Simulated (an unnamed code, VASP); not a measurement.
# Li5Os in VASP and in the unnamed code

Contents of INCAR:

```
SYSTEM = Li5Os
PREC = Accurate
ENCUT = 600
EDIFF = 1E-6
ISMEAR = 0
SIGMA = 0.1
LREAL = .FALSE.
LASPH = .TRUE.
NELM = 100
ALGO = Normal
ISIF = 3
LWAVE = .FALSE.
LCHARG = .FALSE.
GGA = PE
IBRION = 2
NSW = 90
EDIFFG = -0.04
```

KPOINTS

```
Automatic mesh
0
G
  6 6 6
  0 0 0
```

Contents of POSCAR:

```
Li5Os
1.0
    4.7607693300      0.0000000000      0.0000000000
   -2.3803846600      4.1229471800      0.0000000000
    0.0000000000      0.0000000000      3.6161271500
Li Os
5 1
Direct
    0.0000000000      0.5000000000      0.5000000000
    0.3333333300      0.6666666700      0.0000000000
    0.6666666700      0.3333333300      0.0000000000
    0.5000000000      0.0000000000      0.5000000000
    0.5000000000      0.5000000000      0.5000000000
    0.0000000000      0.0000000000      0.0000000000
```

Input for the unnamed code:

```yaml
crystal:
  lattice:
    - [4.76076933, 0.0, 0.0]
    - [-2.38038466, 4.12294718, 0.0]
    - [0.0, 0.0, 3.61612715]
  atoms:
    - { symbol: Li, position: [0.0, 0.5, 0.5] }
    - { symbol: Li, position: [0.33333333, 0.66666667, 0.0] }
    - { symbol: Li, position: [0.66666667, 0.33333333, 0.0] }
    - { symbol: Li, position: [0.5, 0.0, 0.5] }
    - { symbol: Li, position: [0.5, 0.5, 0.5] }
    - { symbol: Os, position: [0.0, 0.0, 0.0] }
basis:
  ecutwfc: 420
kpoints:
  mp_grid: { grid: [6, 6, 6] }
hamiltonian:
  xc: pbe
scf:
  occupations: { method: gaussian, width: 0.1 }
  lower_state_search: "off"
output:
  forces: true
  stress: true
  eigenvalues: true
relax:
  adjacent_minimum: "off"
  f_tol: 0.04
  max_steps: 70
  cell: { stress_tol: 0.4 }
```

Change from the starting cell: species swapped into the SrCu5 type (P6/mmm, No. 191).

Alike in both runs: task relaxation of cell and atoms; functional PBE; k mesh 6 × 6 × 6; occupations gaussian, width 0.1 eV; no spin polarisation.

|  | VASP | unnamed code |
| --- | --- | --- |
| version | VASP 6.6.1 | unnamed code |
| potentials or method | VASP PAW PBE potentials, release 64 (Li_sv, Os) | scalar-relativistic, plane waves, PAW |
| plane-wave cutoff (eV) | 600 | 420 |
| valence electrons in the cell | 23 | 31 |

|  | VASP | unnamed code | unnamed code less VASP |
| --- | --- | --- | --- |
| gap on the k mesh at the Fermi level, each at its own relaxed structure (eV) | none | none | - |
| relaxed volume (Å³/atom) | 13.62 | 13.70 | +0.075 |
| relaxed cell length with the largest relative difference (Å) | 4.219 | 4.243 | +0.0248 |
| energy change over the relaxation (meV/atom) | -80 | -83 | -2.6 |

A gap of «none» marks a metal or a gap that the smearing closes. The two sets of potentials don't hold the same shells in valence.

Caveats: the cutoff is under 1.25 times the usual one of these potentials, so pressure, stress and relaxed cells hold a basis-set (Pulay) error (VASP); the volume moved by over 15 %. Spin-orbit coupling is left out, which matters for the levels of Os.

Run times:

- unnamed code: 13 s of wall time on 1 thread of an Intel Xeon 6975P-C (Granite Rapids), started by `dft run input.yaml --threads 1 --pin off --max-ram 2048MiB --backend cpu --events-out ev --progress --plain --runs-dir out`.

Each time is that of a single run on a host shared with other jobs, which can slow it. The unnamed code's time covers its whole relaxation, of 8 steps. The unnamed code was a development build.
